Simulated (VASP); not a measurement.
# TiPd (Pm-3m) in VASP: electric field gradients with RPBE

Aim: the electric field gradients of TiPd with RPBE.

Everything below comes from runs of VASP 6.6.1. Logs are shortened: lines on timing, memory, paths and dates and some standing lists are left out, and cuts for length are marked.

### Step 1. The cell of the first run

The structure is cubic, space group Pm-3m (No. 221). Conventional cell: a = 3.133 Å, b = 3.133 Å, c = 3.133 Å, α = 90.00°, β = 90.00°, γ = 90.00°. Within 3.6 Å of Ti (site symmetry m-3m) lie 8 Pd at 2.71 Å and 6 Ti at 3.13 Å. Within 3.6 Å of Pd (site symmetry m-3m) lie 8 Ti at 2.71 Å and 6 Pd at 3.13 Å.

### Step 2. Electric field gradients, RPBE

Contents of INCAR:

```
SYSTEM = TiPd
PREC = Accurate
ENCUT = 400
EDIFF = 1E-8
ISMEAR = -1
SIGMA = 0.05
LREAL = .FALSE.
LASPH = .TRUE.
NELM = 120
ALGO = Normal
ISIF = 2
LWAVE = .FALSE.
LCHARG = .FALSE.
GGA = RP
LEFG = .TRUE.
NBANDS = 18
GGA_COMPAT = .FALSE.
```

Contents of KPOINTS:

```
regular mesh
0
G
  13 13 13
  0 0 0
```

Contents of POSCAR:

```
TiPd
1.0
    3.1328537599      0.0000000000      0.0000000000
    0.0000000000      3.1328537599      0.0000000000
    0.0000000000      0.0000000000      3.1328537599
Ti Pd
1 1
Direct
    0.5000000000      0.5000000000      0.5000000000
    0.0000000000      0.0000000000      0.0000000000
```

Potentials or basis: VASP PAW PBE potentials, release 64 (Ti_sv, Pd).

Launch:

```
$ cat potpaw_PBE.64/Ti_sv/POTCAR potpaw_PBE.64/Pd/POTCAR > POTCAR
$ mpirun -np 1 vasp_std > vasp.out
```

OUTCAR:

```text
SYSTEM = TiPd
   PREC = Accurate
   ENCUT = 400
   EDIFF = 1E-8
   ISMEAR = -1
   LREAL = .FALSE.
   LASPH = .TRUE.
   NELM = 120
   ISIF = 2
   GGA = RP

 ion  position               nearest neighbor table
   1  0.500  0.500  0.500-   2 2.71   2 2.71   2 2.71   2 2.71   2 2.71   2 2.71   2 2.71   2 2.71

   2  0.000  0.000  0.000-   1 2.71   1 2.71   1 2.71   1 2.71   1 2.71   1 2.71   1 2.71   1 2.71

  LATTYP: Found a simple cubic cell.
 ALAT       =     3.1328537599

  Lattice vectors:

 A1 = (   3.1328537599,   0.0000000000,   0.0000000000)
 A2 = (   0.0000000000,   3.1328537599,   0.0000000000)
 A3 = (   0.0000000000,   0.0000000000,   3.1328537599)

Analysis of symmetry for initial positions (statically):
=====================================================================
 Subroutine PRICEL returns:
 Original cell was already a primitive cell.

 Routine SETGRP: Setting up the symmetry group for a
 simple cubic supercell.

 Subroutine GETGRP returns: Found 48 space group operations
 (whereof 48 operations were pure point group operations)
 out of a pool of 48 trial point group operations.

The static configuration has the point symmetry O_h .

Analysis of symmetry for dynamics (positions and initial velocities):
=====================================================================
 Subroutine PRICEL returns:
 Original cell was already a primitive cell.

 Routine SETGRP: Setting up the symmetry group for a
 simple cubic supercell.

 Subroutine GETGRP returns: Found 48 space group operations
 (whereof 48 operations were pure point group operations)
 out of a pool of 48 trial point group operations.

The dynamic configuration has the point symmetry O_h .

 Subroutine INISYM returns: Found 48 space group operations
 (whereof 48 operations are pure point group operations),
 and found     1 'primitive' translations

----------------------------------------------------------------------------------------

                                     Primitive cell

  volume of cell :      30.7482

  direct lattice vectors                    reciprocal lattice vectors
     3.132853760  0.000000000  0.000000000     0.319197791  0.000000000  0.000000000
     0.000000000  3.132853760  0.000000000     0.000000000  0.319197791  0.000000000
[... 123 lines left out ...]

 Free energy of the ion-electron system (eV)
  ---------------------------------------------------
  ext. energy  EPLUGINS =         0.00000000
  ---------------------------------------------------
  free energy    TOTEN  =       -12.90979530 eV

  energy without entropy =      -12.88594694  energy(sigma->0) =      -12.89787112

 E-fermi :  10.3955     XC(G=0): -12.4224

 val. band max:       10.3916382794   @ k =   0.3846   0.3846   0.0769
 cond. band min:      10.3982539431   @ k =   0.4615   0.2308   0.0000
 fundamental gap:      0.0066156637
 Fermi energy:        10.3954570666

 k-point     1 :       0.0000    0.0000    0.0000
  band No.  band energies     occupation
      1     -47.2377      2.00000
      2     -23.3236      2.00000
      3     -23.3236      2.00000
      4     -23.3236      2.00000
      5       2.8903      2.00000
      6       4.9989      2.00000
[... 481 lines left out ...]
      5       5.1278      2.00000
      6       5.4269      2.00000
[... 10 lines left out ...]
     17      18.5842      0.00000
     18      21.5259      0.00000

 [... further k-points ...]

------------------------ aborting loop because EDIFF is reached ----------------------------------------

  FORCE on cell =-STRESS in cart. coord.  units (eV):
  Direction    XX          YY          ZZ          XY          YZ          ZX
  --------------------------------------------------------------------------------------
  -------------------------------------------------------------------------------------
  Total        1.9533054      1.9533054      1.9533054      0.0000000      0.0000000     -0.0000000
  in kB      101.7795123    101.7795123    101.7795123      0.0000000      0.0000000     -0.0000000
  external PRESSURE =     101.7795123 kB  Pullay stress =       0.0000000 kB

 VOLUME and BASIS-vectors are now :
 -----------------------------------------------------------------------------
  energy-cutoff  :      400.00
  volume of cell :       30.75
      direct lattice vectors                 reciprocal lattice vectors
     3.132853760  0.000000000  0.000000000     0.319197791  0.000000000  0.000000000
     0.000000000  3.132853760  0.000000000     0.000000000  0.319197791  0.000000000
     0.000000000  0.000000000  3.132853760     0.000000000  0.000000000  0.319197791

 POSITION                                       TOTAL-FORCE (eV/Angst)
 -----------------------------------------------------------------------------------
      1.56643      1.56643      1.56643         0.000000      0.000000      0.000000
      0.00000      0.00000      0.00000         0.000000      0.000000      0.000000
 -----------------------------------------------------------------------------------
    total drift:                               -0.000000      0.000000      0.000000

  FREE ENERGIE OF THE ION-ELECTRON SYSTEM (eV)
  ---------------------------------------------------
  free  energy   TOTEN  =       -12.9097952961 eV

  energy  without entropy=      -12.8859469423  energy(sigma->0) =      -12.89787112

 Electric field gradients (V/A^2)
---------------------------------------------------------------------
 ion       V_xx      V_yy      V_zz      V_xy      V_xz      V_yz
---------------------------------------------------------------------
   1      -0.000     0.000     0.000     0.000     0.000     0.000
   2      -0.000    -0.000    -0.000    -0.000    -0.000     0.000
---------------------------------------------------------------------

 Electric field gradients after diagonalization (V/A^2)
 (convention: |V_zz| > |V_xx| > |V_yy|)
----------------------------------------------------------------------
 ion       V_xx      V_yy      V_zz     asymmetry (V_yy - V_xx)/ V_zz
----------------------------------------------------------------------
   1       0.000    -0.000     0.000      -0.234
   2      -0.000    -0.000    -0.000      -0.051
----------------------------------------------------------------------

           NMR quadrupolar parameters

 Cq : quadrupolar parameter    Cq=e*Q*V_zz/h
 eta: asymmetry parameters     (V_yy - V_xx)/ V_zz
 Q  : nuclear electric quadrupole moment in mb (millibarn)
----------------------------------------------------------------------
 ion       Cq(MHz)       eta       Q (mb)
----------------------------------------------------------------------
   1       0.000      -0.234       1.000
   2      -0.000      -0.051       1.000
----------------------------------------------------------------------
```

OSZICAR:

```text
N       E                     dE             d eps       ncg     rms          rms(c)
DAV:   1     0.175657569717E+03    0.17566E+03   -0.97120E+03  3026   0.117E+03
DAV:   2    -0.154070873795E+01   -0.17720E+03   -0.17196E+03  3186   0.332E+02
DAV:   3    -0.142867028301E+02   -0.12746E+02   -0.12607E+02  4580   0.834E+01
DAV:   4    -0.148622445879E+02   -0.57554E+00   -0.57265E+00  3568   0.141E+01
DAV:   5    -0.148791847679E+02   -0.16940E-01   -0.16936E-01  3626   0.230E+00    0.109E+01
DAV:   6    -0.134976903620E+02    0.13815E+01   -0.10955E+01  3212   0.312E+01    0.761E+00
DAV:   7    -0.130759951920E+02    0.42170E+00   -0.61728E+00  3182   0.203E+01    0.342E+00
DAV:   8    -0.129070446453E+02    0.16895E+00   -0.63602E-01  3356   0.751E+00    0.111E+00
DAV:   9    -0.129117891037E+02   -0.47445E-02   -0.46440E-02  3356   0.204E+00    0.503E-01
DAV:  10    -0.129098906628E+02    0.18984E-02   -0.10560E-02  3432   0.887E-01    0.141E-01
DAV:  11    -0.129098432698E+02    0.47393E-04   -0.87403E-04  3408   0.234E-01    0.465E-02
DAV:  12    -0.129098023748E+02    0.40895E-04   -0.16026E-04  3238   0.136E-01    0.169E-02
DAV:  13    -0.129097953147E+02    0.70601E-05   -0.26588E-05  3276   0.381E-02    0.798E-03
DAV:  14    -0.129097951455E+02    0.16916E-06   -0.43831E-06  3186   0.219E-02    0.595E-04
DAV:  15    -0.129097952911E+02   -0.14560E-06   -0.92872E-08  3388   0.331E-03    0.318E-04
DAV:  16    -0.129097952961E+02   -0.50345E-08   -0.71832E-09  1758   0.657E-04
   1 F= -.12909795E+02 E0= -.12897871E+02  d E =-.238484E-01
```

It took 24 s on 1 thread of AMD EPYC 7R13 (Zen 3), shared host; peak memory 0.12 GiB.

What came out:

```yaml
Free_energy: -12.9098 eV
Pressure: 10.2 GPa
Band_gap_on_the_k_mesh: zero (bands 11 and 12 overlap by 1.94 eV)
Largest_electric_field_gradient_by_atom: under 0.05 V/Å² on every atom
```

Levels at points of the mesh, in eV from the Fermi level:
```csv
k point,band 8,band 9,band 10,band 11,band 12,band 13,band 14,band 15
"(0.00, 0.00, 0.00)",-3.16,-3.16,-3.16,0.47,0.47,2.22,2.22,2.22
```

Caveat: the cell stands under pressure; the PAW data sets were made with another functional, which shifts forces and pressure a little.
